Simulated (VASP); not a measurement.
```
CELL_PARAMETERS angstrom
      3.86149     0.00000     0.00000
      0.00000     3.86149     0.00000
      0.00000     0.00000     5.88231
ATOMIC_POSITIONS crystal
  Ce 0.50000 0.00000 0.21149
  Ce 0.00000 0.50000 0.78851
  O  0.50000 0.50000 0.00000
  O  0.00000 0.00000 0.00000
  F  0.50000 0.00000 0.61552
  F  0.00000 0.50000 0.38448
```

Method: PBEsol GGA, VASP's PBE PAW potentials (set 64) (plane waves; VASP). Run with 520 eV cut-off, 7×7×5 Γ-centred mesh, first-order Methfessel-Paxton smearing of 0.10 eV, potentials Ce O F.

The run starts ferromagnetic, with both Ce moments pointing down (negative), and has no Hubbard U on the Ce 4f shell.

Task: Predict the cell moment, energy per atom (σ→0), band gap (on the k-mesh) with the smallest direct gap where there is one.

Result: 
```
Property                                                     Value
------------------------  ----------------------------------------
band gap (on the k-mesh)  none (metal, semimetal or under 0.01 eV)
cell moment                                               -2.00 μB
energy per atom (σ→0)                               -8.160 eV/atom
```

Task: Give the moment on each site (PAW-sphere projection).

Result: 
| site | moment (μB) |
|---|---|
| Ce1 | -0.94 |
| Ce2 | -0.94 |
| O3 | 0.03 |
| O4 | 0.03 |
| F5 | 0.00 |
| F6 | 0.00 |

The structure comes from a computed database's CeOF entry (P4/nmm); how it stands against other phases isn't given here. It was relaxed first, which changed the volume by -6 %. The start is the result of an earlier pass. VASP warned that the highest band is occupied, so more bands are needed. The moments' overall sign is only that of the start, and an antiferromagnetic order wasn't compared here. Semilocal functionals without a U tend to make partly filled 4f shells metallic, so the missing gap may be the method's doing.
